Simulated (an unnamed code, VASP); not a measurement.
**ZnO in two plane-wave programs**

One calculation is typed for both programs; each brings its own data sets. How far apart do they land? The cell is taken from a series of runs on this material, whose earlier steps may have relaxed, scaled, displaced or heated it; both programs get it as it stands.

Calculated with the unnamed code; plane waves, with VASP 6.6.1 beside it; LDA.

### 1. The structure

It takes space group P6_3mc (No. 186, hexagonal). The conventional cell has a = 3.187 Å, b = 3.187 Å, c = 5.153 Å, α = 90.00°, β = 90.00°, γ = 120.00°. Nearest to O lie 4 Zn at 1.94 to 1.95 Å. Zn has 4 O at 1.94 to 1.95 Å nearest. Farther neighbours and most contacts between anions are not listed.

### 2. The unnamed code: relaxation of cell and atoms, LDA

The unnamed code runs on its PAW soft_1 files.

The relaxed volume is the usual yardstick between codes: in a stiff, nearly cubic crystal its relative difference is about their pressure difference at one cell divided by the bulk modulus.

Contents of input.yaml:

```yaml
crystal:
  lattice:
    - [3.1873828723, 0.0, 0.0]
    - [0.0, 5.5204623397, 0.0]
    - [0.0, 0.0, 5.1528403523]
  atoms:
    - { symbol: O, position: [0.0, 0.3333258661, 0.3782147963] }
    - { symbol: O, position: [0.5, 0.8333258661, 0.3782147963] }
    - { symbol: O, position: [0.5, 0.1666741339, 0.8782147963] }
    - { symbol: O, position: [1.0, 0.6666741339, 0.8782147963] }
    - { symbol: Zn, position: [0.0, 0.3333335133, -0.0002147963] }
    - { symbol: Zn, position: [0.5, 0.8333335133, -0.0002147963] }
    - { symbol: Zn, position: [0.5, 0.1666664867, 0.4997852037] }
    - { symbol: Zn, position: [1.0, 0.6666664867, 0.4997852037] }
kpoints:
  mp_grid: { grid: [8, 5, 5] }
hamiltonian:
  xc: lda
  pseudopotentials: { kind: paw, paw: { folder: soft_1 }, xc_functional: pbe }
scf:
  occupations: { method: fixed }
output:
  forces: true
  stress: true
  eigenvalues: true
relax:
  adjacent_minimum: "off"
  f_tol: 0.001
  max_steps: 60
  cell: { stress_tol: 0.01 }
```

The run is started by

```
> dft run input.yaml --threads 8 --pin off --max-ram 16384MiB --backend cpu --events-out ev --progress --plain --runs-dir out
```

Numbers of over 12 decimals in the logs are rounded to 6 here.

Log:

```text
Engine: dft, x86_64-unknown-linux-gnu
Pseudopotentials: kind: paw
Pseudopotential: O, paw, valence charge 6, recommended cutoff 420 eV (normal), soft_1/O.paw
Pseudopotential: Zn, paw, valence charge 12, recommended cutoff 420 eV (normal), soft_1/Zn.paw
Functional definition: SPW92
  exchange = slater_x
  correlation = pw_c
Crystal: 8 atoms, lattice volume = 90.668 Å³
Basis set: ecut = 420 eV, 1765 PW (Γ)
Bands: 44, of which v1, the nominal top of the filled ones, is band 36 counted from 1 (35 counted from 0)
Symmetry: 8 space group operations
Space group: Cmc21 (ITA 36), of the structure as read, at distance tolerance 4.5e-5 Å
k-points: 45 of 200 (time reversal used)
Non-local potential: O, projectors of the file, l = 0: 2, l = 1: 2, l = 2: 1
Non-local potential: Zn, projectors of the file, l = 0: 2, l = 1: 2, l = 2: 3, l = 3: 1
PAW form: soft (Blöchl's): semilocal exchange-correlation on the pseudo side does not see the compensation charge
PAW frozen core: O, regenerated for the run's functional, and the local potential with it (the file was generated under x = pbe(κ = 0.804, μ = 0.219515), c = pbe(β = 0.066725))
PAW frozen core: Zn, regenerated for the run's functional, and the local potential with it (the file was generated under x = pbe(κ = 0.804, μ = 0.219515), c = pbe(β = 0.066725))
PAW one-centre angular grid: O, 110 points (default); XC on 64 Gauss nodes
PAW one-centre angular grid: Zn, 590 points (default); XC on 64 Gauss nodes
Initial density: superposition of atomic densities (chi_scale 0.1, normalization cell, long waves kept (reshape's long-wave potential 0.00 eV rms))
Initial wavefunctions: pseudopotential atomic-orbital guess
Functional: x = slater, c = lda
SCF iter   1: F=—  HF=-15209.800717 eV  |F-HF|=—  |Δ(HF+E_count)|=         —  Δρ=1.10e-1  dr2=5.92e0  ethr=3.10e-3  ⟨swp⟩=4.7  Hψ=8085  notcnv=0  defer=249
preconditioner: auto → Resta (q_TF=auto, 2.625 Å⁻¹)  ε∞=6.5  [insulator: Δε(μ)=1.302 eV  Ē_g=14.118 eV  n_scr=34 (ndim 8)  ℏωp=33.1 eV  f_vac=0.000  ε∞_Penn≈6.5]
SCF iter   2: F=—  HF=-15208.161869 eV  |F-HF|=—  |Δ(HF+E_count)|=    1.64e0  Δρ=2.23e-2  dr2=4.10e-1  ethr=3.10e-3  ⟨swp⟩=3.0  Hψ=4091  notcnv=0  defer=191
SCF iter   3: F=—  HF=-15207.936731 eV  |F-HF|=—  |Δ(HF+E_count)|=   2.25e-1  Δρ=1.81e-2  dr2=2.49e-1  ethr=5.70e-4  ⟨swp⟩=2.0  Hψ=3874  notcnv=0  defer=266
SCF iter   4: F=—  HF=-15207.899624 eV  |F-HF|=—  |Δ(HF+E_count)|=   3.71e-2  Δρ=7.77e-3  dr2=2.42e-2  ethr=3.45e-4  ⟨swp⟩=2.1  Hψ=3393  notcnv=0  defer=269
SCF iter   5: F=—  HF=-15207.912591 eV  |F-HF|=—  |Δ(HF+E_count)|=   1.30e-2  Δρ=3.21e-3  dr2=7.95e-3  ethr=3.36e-5  ⟨swp⟩=2.1  Hψ=3874  notcnv=0  defer=269
SCF iter   6: F=—  HF=-15207.910270 eV  |F-HF|=—  |Δ(HF+E_count)|=   2.32e-3  Δρ=1.19e-3  dr2=6.77e-4  ethr=1.10e-5  ⟨swp⟩=2.0  Hψ=3392  notcnv=0  defer=269
SCF iter   7: F=—  HF=-15207.910484 eV  |F-HF|=—  |Δ(HF+E_count)|=   2.14e-4  Δρ=2.81e-4  dr2=4.02e-5  ethr=9.41e-7  ⟨swp⟩=2.0  Hψ=3311  notcnv=0  defer=269
SCF iter   8: F=—  HF=-15207.910491 eV  |F-HF|=—  |Δ(HF+E_count)|=   7.29e-6  Δρ=3.52e-5  dr2=1.23e-6  ethr=5.58e-8  ⟨swp⟩=2.0  Hψ=3138  notcnv=0  defer=127
SCF iter   9: F=-15207.910492 eV  HF=-15207.910492 eV  |F-HF|=2.61e-8  |Δ(HF+E_count)|=   5.06e-7  Δρ=9.39e-6  dr2=5.71e-8  ethr=1.39e-10  ⟨swp⟩=10.1  Hψ=11791  notcnv=0
SCF 1 converged in 9 iterations: F = -15207.910492 eV  dr2 = 5.71e-8
  greatest PAW one-centre occupation: 0.988 electrons in one spin orbital (limit 2), on the Zn atom at site 5 (counted from 0), in its partial waves of l = 2
relax step   1: F+E_penalty+E_count = -15207.91049162 eV  Δ(F+E_penalty+E_count) = +0.000e0 eV  max|allowed force component| = 1.944e-4 eV/Å  Δτ_max = 0.0000 Å  P = -0.007 GPa  Ω = 90.668 Å³  (9 SCF iters, dr2 threshold 1.00e-7 eV, accepted)
Initial density: handed on by an earlier stage of this run
Initial wavefunctions: pseudopotential atomic-orbital guess (no wavefunctions were taken with the density)
iter 1 solved again at ethr=8.59e-9 eV; its pass at ethr=3.10e-3 eV (dr2=6.18e-6 eV) is discarded
SCF iter   1: F=—  HF=-15207.910492 eV  |F-HF|=—  |Δ(HF+E_count)|=         —  Δρ=9.64e-6  dr2=6.07e-8  ethr=8.59e-9  ⟨swp⟩=4.1  Hψ=14092  notcnv=0  defer=269
preconditioner: auto → Resta (q_TF=auto, 2.625 Å⁻¹)  ε∞=7.6  [insulator: Δε(μ)=0.794 eV  Ē_g=12.882 eV  n_scr=34 (ndim 8)  ℏωp=33.1 eV  f_vac=0.024  ε∞_Penn≈7.6]
SCF iter   2: F=—  HF=-15207.910492 eV  |F-HF|=—  |Δ(HF+E_count)|=   1.65e-9  Δρ=3.44e-6  dr2=1.25e-8  ethr=8.43e-11  ⟨swp⟩=2.0  Hψ=3327  notcnv=0  defer=269
SCF iter   3: F=—  HF=-15207.910492 eV  |F-HF|=—  |Δ(HF+E_count)|=  7.55e-10  Δρ=2.49e-6  dr2=6.18e-9  ethr=1.74e-11  ⟨swp⟩=2.0  Hψ=3280  notcnv=0  defer=269
SCF iter   4: F=—  HF=-15207.910492 eV  |F-HF|=—  |Δ(HF+E_count)|=   1.31e-9  Δρ=1.57e-6  dr2=1.17e-9  ethr=8.58e-12  ⟨swp⟩=2.1  Hψ=3265  notcnv=0  defer=269
SCF iter   5: F=—  HF=-15207.910492 eV  |F-HF|=—  |Δ(HF+E_count)|=  4.17e-10  Δρ=3.59e-7  dr2=1.01e-10  ethr=1.62e-12  ⟨swp⟩=2.0  Hψ=3294  notcnv=0  defer=269
SCF iter   6: F=—  HF=-15207.910492 eV  |F-HF|=—  |Δ(HF+E_count)|=  1.27e-11  Δρ=1.63e-7  dr2=1.10e-11  ethr=1.00e-12  ⟨swp⟩=1.0  Hψ=1854  notcnv=0  defer=269
SCF iter   7: F=-15207.910492 eV  HF=-15207.910492 eV  |F-HF|=3.64e-12  |Δ(HF+E_count)|=  1.82e-12  Δρ=2.54e-8  dr2=4.65e-13  ethr=1.00e-12  ⟨swp⟩=12.3  Hψ=11854  notcnv=0
SCF 2 converged in 7 iterations: F = -15207.910492 eV  dr2 = 4.65e-13
relax step   2: F+E_penalty+E_count = -15207.91049164 eV  Δ(F+E_penalty+E_count) = -2.253e-8 eV  max|allowed force component| = 1.994e-4 eV/Å  Δτ_max = 0.0000 Å  P = -0.006 GPa  Ω = 90.668 Å³  stress off target by 7.59e-3 GPa  SCF on the basis re-selected at this cell (its energy is not comparable with the rows above)  (7 SCF iters)
basis re-selected at this cell: Δ(F+E_penalty+E_count) = -2.253e-8 eV, ΔP = +0.001 GPa vs the last step (what re-selecting the basis moved, of the pressure what is left beyond the Pulay correction that the steps carried, after the strain that the cell walked since its last selection, with what the two solves' SCF thresholds leave and, on support functions, any second-order correction that the steps lacked; it is no m [...]
SCF converged after 7 iterations
Free energy (F): -15207.910492 eV
Harris-Foulkes:  -15207.910492 eV  (|F-HF|=3.64e-12)
Internal energy: -15207.910492 eV  (E = F + TS)
E sigma→0 (E₀):  -15207.910492 eV
Fermi energy:    7.487245 eV
--- Per-component energies (eV) ---
  E_band       = 135.886203
  E_kinetic    = 1263.371792
  E_local      = -8740.693897  (includes V_loc(G=0)·N_el)
  E_nonlocal   = 3526.450246
  E_hartree    = 3267.572572
  E_xc         = -591.282968
  E_vxc        = -566.964377  (∫ρ·V_xc dr)
  E_paw        = -7917.219954  (= ΣΔE_a)
  E_vpaw       = -1881.424998  (= ΣTr[D̂ρ^β])
  E_aug_tail   = 0.002301  (compensation charges beyond the density's cutoff)
  E_ewald      = -6022.726843
  E_core_change = 6.616260  (= ΣΔE_core)
  E_smearing   = -0.000000  (= −TS)
  E_closure    = -0.000000  (closes the sum)
  Σ components = -15207.910492   (vs F -15207.910492, Δ=0.00e0)
--- Forces (eV/Å), atoms counted from 1 ---
  atom   1  O     -0.00000000     0.00000532    -0.00020227
  atom   2  O     -0.00000000     0.00000532    -0.00020227
  atom   3  O      0.00000000    -0.00000532    -0.00020227
  atom   4  O      0.00000000    -0.00000532    -0.00020227
  atom   5  Zn    -0.00000000     0.00000551     0.00019656
  atom   6  Zn    -0.00000000     0.00000551     0.00019656
  atom   7  Zn     0.00000000    -0.00000551     0.00019656
  atom   8  Zn     0.00000000    -0.00000551     0.00019656
  max |Σ_I F_I| component: 2.29e-5 eV/Å
--- Stress (GPa, compression-positive) ---
       -0.005582       0.000000       0.000000
        0.000000      -0.005122      -0.000000
        0.000000      -0.000000      -0.007591
  P = ⅓ Tr σ = -0.0061 GPa (-0.061 kbar)
--- Band table (eV; the first three rows and the last of 45) ---
  k-point 0: bands = [... 32 lower, 6.6276, 7.3799, 7.4872, 7.4872, 8.2809, 12.7714, 13.3629, 14.2726, ... 4 higher]
  k-point 1: bands = [... 32 lower, 6.7101, 6.7102, 7.4063, 7.4064, 9.1212, 12.4234, 13.0567, 14.0431, ... 4 higher]
  k-point 2: bands = [... 32 lower, 6.9273, 6.9274, 7.1935, 7.1936, 10.3562, 11.5343, 12.9479, 13.4423, ... 4 higher]
  k-point 44: bands = [... 32 lower, 6.0108, 6.0108, 6.2181, 6.2181, 13.0133, 13.0133, 13.5198, 13.5198, ... 4 higher]
--- Relaxed structure (1 steps of the walk, 1 accepted, 1 SCFs on fresh bases) ---
  F+E_penalty+E_count = -15207.91049164 eV   max|allowed force component| = 1.994e-4 eV/Å   (the final SCF, on the basis selected at the relaxed cell)
  cell:  # Å, volume = 90.6685 Å³
    - [3.1873828723, 0.0, 0.0]
    - [0.0, 5.5204623397, 0.0]
    - [0.0, 0.0, 5.1528403523]
  atoms:
    - { symbol: O, position: [0.0, 0.333326, 0.378215] }
    - { symbol: O, position: [0.5, 0.833326, 0.378215] }
    - { symbol: O, position: [0.5, 0.166674, 0.878215] }
    - { symbol: O, position: [1.0, 0.666674, 0.878215] }
    - { symbol: Zn, position: [0.0, 0.333334, -0.000214796] }
    - { symbol: Zn, position: [0.5, 0.833334, -0.000214796] }
    - { symbol: Zn, position: [0.5, 0.166666, 0.499785] }
    - { symbol: Zn, position: [1.0, 0.666666, 0.499785] }
```

It took 8.9 s on 8 threads of Intel Xeon Platinum 8259CL at 2.50GHz (Skylake/Cascade Lake), shared host; peak memory 0.61 GiB.

In the SCF lines HF is the Harris–Foulkes energy and dr2 the Hartree energy of the density residual, in eV; the loop may stop once dr2 is under the threshold and the program's other checks hold. Hψ counts applications of the Hamiltonian.

(Part 1 of 2 ends here.)

[Lines on the potential files, build, host, timing and source positions are cut from VASP's logs without a mark.]

[Logs are printed without paths, hosts, clocks, repeated set-up lines and the standing remarks that a program may print on its own settings, such as how far it seeks lower states.]

[Hosts, paths, dates, database ids (printed as entryN), source tags and the programs' standing remarks are cut or masked in the printed files.]

[VASP runs that did not converge can be left out without a line of their own.]
